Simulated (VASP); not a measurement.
Calculation: RPBE GGA, VASP's PBE PAW potentials (set 64) (plane waves; VASP).

A VASP calculation is set up with these files.

**KPOINTS**
```
Regular mesh
0
G
  1 1 1
```

POSCAR:
```
Sr atom
1
   12.0000000000     0.0000000000     0.0000000000
    0.0000000000    12.5000000000     0.0000000000
    0.0000000000     0.0000000000    13.0000000000
Sr
1
Direct
  0.0000000000   0.0000000000   0.0000000000
```

### INCAR
```
! general
SYSTEM   =  Sr atom
PREC     =  Normal
ENCUT    =  520
LREAL    =  .False.   ! projection in real space or not
LASPH    =  .True.
ISYM     =  0

! electronic loop
EDIFF    =  1E-6
NELM     =  200   ! most electronic steps
ALGO     =  All   ! all-band CG
LMAXMIX  =  4

! smearing
ISMEAR   =  0   ! Gaussian
SIGMA    =  0.01   ! width (eV)

! functional
GGA      =  RP   ! RPBE

! spin
ISPIN    =  2
MAGMOM   =  0
NUPDOWN  =  0

! output
LWAVE    =  .False.
LCHARG   =  .False.
LORBIT   =  10
```

POTCAR, in this order: Sr_sv (PBE.64 set). Program: vasp_gam. Read from the step before: WAVECAR.

Output of the run:

File OSZICAR:
```
       N       E                     dE             d eps       ncg     rms           ort
SDA:   1    -0.305960045063E-01   -0.30596E-01    0.00000E+00     9   0.106E-01   0.000E+00
CGA:   2    -0.338803802221E-01   -0.32844E-02   -0.32888E-02     9   0.589E-02  -0.367E-04
CGA:   3    -0.349817956144E-01   -0.11014E-02   -0.11031E-02     9   0.178E-02   0.801E-04
CGA:   4    -0.352855249228E-01   -0.30373E-03   -0.30524E-03     9   0.711E-03   0.386E-04
CGA:   5    -0.354743131875E-01   -0.18879E-03   -0.18717E-03     9   0.383E-03   0.308E-04
CGA:   6    -0.355811884491E-01   -0.10688E-03   -0.10583E-03     9   0.224E-03   0.191E-04
CGA:   7    -0.356370920082E-01   -0.55904E-04   -0.55682E-04     9   0.691E-04   0.102E-04
CGA:   8    -0.356539034567E-01   -0.16811E-04   -0.16741E-04     9   0.238E-04   0.499E-05
CGA:   9    -0.356605783256E-01   -0.66749E-05   -0.65467E-05     9   0.833E-05   0.338E-05
CGA:  10    -0.356627211520E-01   -0.21428E-05   -0.21395E-05     9   0.221E-05   0.145E-05
SDA:  11    -0.356633008196E-01   -0.57967E-06   -0.57936E-06     9   0.689E-06   0.566E-06
   1 F= -.35663301E-01 E0= -.35663301E-01  d E =-.373446E-21  mag=     0.0000
```

### OUTCAR
```
------------------------ aborting loop because EDIFF is reached ----------------------------------------
  FORCE on cell =-STRESS in cart. coord.  units (eV):
  Direction    XX          YY          ZZ          XY          YZ          ZX
  --------------------------------------------------------------------------------------
  Total       -0.0417328     -0.0267043     -0.0181862     -0.0000173      0.0000613      0.0000238
  in kB       -0.0342889     -0.0219411     -0.0149423     -0.0000142      0.0000504      0.0000195
  external PRESSURE =      -0.0237241 kB  Pullay stress =       0.0000000 kB
  volume of cell :     1950.00
      direct lattice vectors                 reciprocal lattice vectors
    12.000000000  0.000000000  0.000000000     0.083333333  0.000000000  0.000000000
     0.000000000 12.500000000  0.000000000     0.000000000  0.080000000  0.000000000
     0.000000000  0.000000000 13.000000000     0.000000000  0.000000000  0.076923077
 POSITION                                       TOTAL-FORCE (eV/Angst)
 -----------------------------------------------------------------------------------
      0.00000      0.00000      0.00000         0.000008     -0.000011      0.000130
 -----------------------------------------------------------------------------------
    total drift:                                0.000008     -0.000011      0.000130
  FREE ENERGIE OF THE ION-ELECTRON SYSTEM (eV)
  ---------------------------------------------------
  free  energy   TOTEN  =        -0.0356633008 eV

  energy  without entropy=       -0.0356633008  energy(sigma->0) =       -0.03566330

 total charge

# of ion       s       p       d       tot
------------------------------------------
    1        2.144   5.640   0.000   7.784

 magnetization (x)

# of ion       s       p       d       tot
------------------------------------------
    1       -0.000   0.000  -0.000   0.000
```
(Selected blocks of OUTCAR.)

The atom is in its closed-shell 5s² singlet ground state.

The cell is a free atom in a box.
